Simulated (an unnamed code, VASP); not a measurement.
## TePtSe in two plane-wave programs

Aim: how closely do two programs agree when they are given the same cell, functional and k mesh? The cell is taken from a series of runs on this material, whose earlier steps may have relaxed, scaled, displaced or heated it; both programs get it as it stands.

Main program and level: unnamed code; plane waves, with VASP 6.6.1 beside it; PBEsol.

## Step 1: The starting structure

The cell holds 3 atoms: 1 Pt, 1 Se and 1 Te. Its edges and angles: a = 3.802 Å, b = 3.802 Å, c = 30.000 Å, α = 90.0°, β = 90.0°, γ = 120.0°. Vacuum lies along c.

As a file:

```cif
data_structure
_symmetry_space_group_name_H-M 'P 1'
_symmetry_Int_Tables_number 1
_cell_length_a 3.8022
_cell_length_b 3.8022
_cell_length_c 30.0000
_cell_angle_alpha 90.000
_cell_angle_beta 90.000
_cell_angle_gamma 120.000
_cell_volume 375.59
loop_
_atom_site_label
_atom_site_type_symbol
_atom_site_fract_x
_atom_site_fract_y
_atom_site_fract_z
_atom_site_occupancy
Pt1 Pt 0.00000 0.00000 0.33368 1
Se2 Se 0.33333 0.66667 0.37675 1
Te3 Te 0.66667 0.33333 0.28624 1
```

## Step 2: unnamed code: zone-centre phonons, PBEsol, pair 1

The unnamed code runs on its PAW soft_1 files.

Second derivatives magnify differences that forces hide, and they need a tight electronic threshold.

Input file input.yaml:

```yaml
crystal:
  lattice:
    - [3.8021791142, 0.0, 0.0]
    - [-1.9010895571, 3.2927837027, 0.0]
    - [0.0, 0.0, 30.0]
  atoms:
    - { symbol: Pt, position: [0.0, 0.0, 0.3336773207] }
    - { symbol: Se, position: [0.3333333333, 0.6666666667, 0.3767484052] }
    - { symbol: Te, position: [0.6666666667, 0.3333333333, 0.2862409406] }
  periodic: [true, true, false]
kpoints:
  mp_grid: { grid: [9, 9, 1] }
hamiltonian:
  xc: pbesol
  pseudopotentials: { kind: paw, paw: { folder: soft_1 }, xc_functional: pbe }
scf:
  occupations: { method: fixed }
output:
  eigenvalues: true
phonons:
  method: dfpt
```

Command:

```bash
> dft run input.yaml --threads 4 --pin off --max-ram 16384MiB --backend cpu --events-out ev --progress --plain --runs-dir out
```

Numbers of over 12 decimals in the logs are rounded to 6 here.

The program printed:

```text
Engine: dft, aarch64-unknown-linux-gnu
Pseudopotentials: kind: paw
Pseudopotential: Pt, paw, valence charge 18, recommended cutoff 420 eV (normal), soft_1/Pt.paw
Pseudopotential: Se, paw, valence charge 16, recommended cutoff 420 eV (normal), soft_1/Se.paw
Pseudopotential: Te, paw, valence charge 16, recommended cutoff 420 eV (normal), soft_1/Te.paw
Functional definition: PBEsol
  exchange = pbesol_x
  correlation = pbesol_c
Crystal: 3 atoms, lattice volume = 375.593 Å³
Basis set: ecut = 420 eV, 7313 PW (Γ), exchange–correlation on 54×54×432 points (8 copies of the dense FFT grid, shifted against one another)
Bands: 30, of which v1, the nominal top of the filled ones, is band 25 counted from 1 (24 counted from 0)
Symmetry: 6 space group operations
k-points: 25 of 81 (irreducible under 2 space group operations, time reversal used)
Non-local potential: Pt, projectors of the file, l = 0: 3, l = 1: 2, l = 2: 2, l = 3: 1
Non-local potential: Se, projectors of the file, l = 0: 2, l = 1: 2, l = 2: 3, l = 3: 1
Non-local potential: Te, projectors of the file, l = 0: 2, l = 1: 2, l = 2: 2, l = 3: 1
PAW form: soft (Blöchl's): semilocal exchange-correlation on the pseudo side does not see the compensation charge
PAW frozen core: Pt, regenerated for the run's functional, and the local potential with it (the file was generated under x = pbe(κ = 0.804, μ = 0.219515), c = pbe(β = 0.066725))
PAW frozen core: Se, regenerated for the run's functional, and the local potential with it (the file was generated under x = pbe(κ = 0.804, μ = 0.219515), c = pbe(β = 0.066725))
PAW frozen core: Te, regenerated for the run's functional, and the local potential with it (the file was generated under x = pbe(κ = 0.804, μ = 0.219515), c = pbe(β = 0.066725))
PAW one-centre angular grid: Pt, 590 points (default); XC on 64 Gauss nodes
PAW one-centre angular grid: Se, 590 points (default); XC on 64 Gauss nodes
PAW one-centre angular grid: Te, 590 points (default); XC on 64 Gauss nodes
Initial density: superposition of atomic densities (neutral atoms: chi_scale 0, normalization atom)
Initial wavefunctions: pseudopotential atomic-orbital guess
Functional: x = pbesol(κ = 0.804, μ = 0.123457), c = pbesol(β = 0.046)
SCF iter   1: F=—  HF=-24712.893772 eV  |F-HF|=—  |Δ(HF+E_count)|=         —  Δρ=2.96e-2  dr2=3.83e0  ethr=3.10e-3  ⟨swp⟩=7.0  Hψ=3397  notcnv=0  defer=74
preconditioner: auto → Resta (q_TF=auto, 1.950 Å⁻¹)  ε∞=2.0  [insulator: Δε(μ)=1.515 eV  Ē_g=9.027 eV  n_scr=36 (ndim 8)  ℏωp=9.0 eV  f_vac=0.777  ε∞_Penn≈2.0  vacuum switching on, ρ_ref=5.9e-3 e/Å³]
SCF iter   2: F=—  HF=-24712.806997 eV  |F-HF|=—  |Δ(HF+E_count)|=   8.68e-2  Δρ=1.91e-2  dr2=5.89e0  ethr=3.10e-3  ⟨swp⟩=4.6  Hψ=2053  notcnv=0  defer=75
SCF iter   3: F=—  HF=-24712.265413 eV  |F-HF|=—  |Δ(HF+E_count)|=   5.42e-1  Δρ=8.90e-3  dr2=1.34e0  ethr=3.10e-3  ⟨swp⟩=4.2  Hψ=1494  notcnv=0  defer=75
SCF iter   4: F=—  HF=-24712.153139 eV  |F-HF|=—  |Δ(HF+E_count)|=   1.12e-1  Δρ=6.56e-3  dr2=7.32e-2  ethr=2.68e-3  ⟨swp⟩=3.4  Hψ=1149  notcnv=0  defer=75
SCF iter   5: F=—  HF=-24712.137215 eV  |F-HF|=—  |Δ(HF+E_count)|=   1.59e-2  Δρ=1.59e-3  dr2=1.81e-2  ethr=1.46e-4  ⟨swp⟩=3.6  Hψ=1377  notcnv=0  defer=75
SCF iter   6: F=—  HF=-24712.136027 eV  |F-HF|=—  |Δ(HF+E_count)|=   1.19e-3  Δρ=3.09e-4  dr2=8.46e-4  ethr=3.62e-5  ⟨swp⟩=3.7  Hψ=1088  notcnv=0  defer=75
SCF iter   7: F=—  HF=-24712.136081 eV  |F-HF|=—  |Δ(HF+E_count)|=   5.36e-5  Δρ=1.14e-4  dr2=5.02e-5  ethr=1.69e-6  ⟨swp⟩=3.6  Hψ=1573  notcnv=0  defer=75
SCF iter   8: F=—  HF=-24712.136089 eV  |F-HF|=—  |Δ(HF+E_count)|=   7.94e-6  Δρ=2.75e-5  dr2=1.22e-5  ethr=1.00e-7  ⟨swp⟩=3.2  Hψ=1537  notcnv=0  defer=75
SCF iter   9: F=—  HF=-24712.136085 eV  |F-HF|=—  |Δ(HF+E_count)|=   4.18e-6  Δρ=1.10e-5  dr2=8.89e-7  ethr=2.44e-8  ⟨swp⟩=2.9  Hψ=1463  notcnv=0  defer=75
SCF iter  10: F=—  HF=-24712.136194 eV  |F-HF|=—  |Δ(HF+E_count)|=   1.10e-4  Δρ=7.80e-6  dr2=1.67e-7  ethr=1.78e-9  ⟨swp⟩=3.0  Hψ=1428  notcnv=0  defer=75
SCF iter  11: F=—  HF=-24712.136194 eV  |F-HF|=—  |Δ(HF+E_count)|=   2.65e-8  Δρ=1.61e-6  dr2=1.20e-8  ethr=3.34e-10  ⟨swp⟩=3.3  Hψ=1373  notcnv=0  defer=75
SCF iter  12: F=—  HF=-24712.136194 eV  |F-HF|=—  |Δ(HF+E_count)|=   2.17e-9  Δρ=7.63e-7  dr2=4.91e-9  ethr=2.39e-11  ⟨swp⟩=3.3  Hψ=1452  notcnv=0  defer=75
SCF iter  13: F=-24712.136194 eV  HF=-24712.136194 eV  |F-HF|=1.60e-10  |Δ(HF+E_count)|=  5.46e-11  Δρ=1.08e-7  dr2=9.23e-11  ethr=1.00e-12  ⟨swp⟩=29.4  Hψ=8760  notcnv=0
SCF 1 converged in 13 iterations: F = -24712.136194 eV  dr2 = 9.23e-11
  greatest PAW one-centre occupation: 1.000 electrons in one spin orbital (limit 2), on the Pt atom at site 0 (counted from 0), in its partial waves of l = 0
DFPT response loops at Γ: preconditioner auto → none (the input reference at scf.mixing.eps_inf says where Resta's filter doesn't serve); β = 0.50; Broyden in place of MSR1
SCF converged after 13 iterations
Free energy (F): -24712.136194 eV
Harris-Foulkes:  -24712.136194 eV  (|F-HF|=1.60e-10)
Internal energy: -24712.136194 eV  (E = F + TS)
E sigma→0 (E₀):  -24712.136194 eV
Fermi energy:    -5.147768 eV
--- Per-component energies (eV) ---
  E_band       = -1725.022203
  E_kinetic    = 880.799048
  E_local      = -116868.038538  (includes V_loc(G=0)·N_el)
  E_nonlocal   = -77.072751
  E_hartree    = 57854.944278
  E_xc         = -437.217162
  E_vxc        = -463.255837  (∫ρ·V_xc dr)
  E_paw        = -16026.650953  (= ΣΔE_a)
  E_vpaw       = -907.342606  (= ΣTr[D̂ρ^β])
  E_aug_tail   = 0.000826  (compensation charges beyond the density's cutoff)
  E_ewald      = 49959.428764
  E_core_change = 1.670294  (= ΣΔE_core)
  E_smearing   = -0.000000  (= −TS)
  E_closure    = 0.000000  (closes the sum)
  Σ components = -24712.136194   (vs F -24712.136194, Δ=0.00e0)
--- Band table (eV; the first three rows and the last of 25) ---
  k-point 0: bands = [... 21 lower, -7.0207, -5.8814, -5.1478, -5.1478, -2.3505 (-2.3505°), -2.3505 (-2.3505°), -1.3159 (-1.3161°), -0.3486, ... 1 higher]
  k-point 1: bands = [... 21 lower, -7.2574, -5.7803, -5.3890, -5.2114, -3.2664, -2.5724, -0.9240 (-0.9247°), -0.0205, ... 1 higher]
  k-point 2: bands = [... 21 lower, -7.7304, -6.0432, -5.5641, -5.4997, -4.1753, -2.8222, -0.2948 (-0.2961°), -0.2128, ... 1 higher]
  k-point 24: bands = [... 21 lower, -7.8535, -7.1336, -6.8772, -5.7361, -4.1925, -3.2540, 0.0195 (0.0195°), 0.7703, ... 1 higher]
  ° read free of the cell's end (the report's vacuum.weakly_bound_levels)
--- Phonons (Γ-DFPT): 6 representative perturbations + reference, on 25 of 81 k-points (Σ response iterations 27) ---
  k mesh reduced under 2 symmetry operations, with k and −k counted as one. Each operation leaves every solved perturbation unchanged. A smaller set is not used because it would not reduce the number of displacements times k-points to solve
  ASR residual: 1.712e-4 → 0.000e0 eV/Å²; symmetrization residual: 2.168e-5 eV/Å²
  ASR residual per site (eV/Å²): 1.34e-4 3.65e-5 1.71e-4
  Γ frequencies (cm⁻¹): 0.00 0.00 0.00 152.24 152.24 174.57 203.14 203.14 211.38
  non-analytic LO–TO correction: not included (Born effective charges unavailable; polar crystals: no LO–TO splitting at Γ)
```

It took 80 s on 4 threads of Arm Neoverse V1, shared host; peak memory 1.4 GiB.

(Part 1 of 3 ends here.)

[Lines on the potential files, build, host, timing and source positions are cut from VASP's logs without a mark.]

[Logs are printed without paths, hosts, clocks, repeated set-up lines and the standing remarks that a program may print on its own settings, such as how far it seeks lower states.]

[Hosts, paths, dates, database ids (printed as entryN), source tags and the programs' standing remarks are cut or masked in the printed files.]

[VASP runs that did not converge can be left out without a line of their own.]
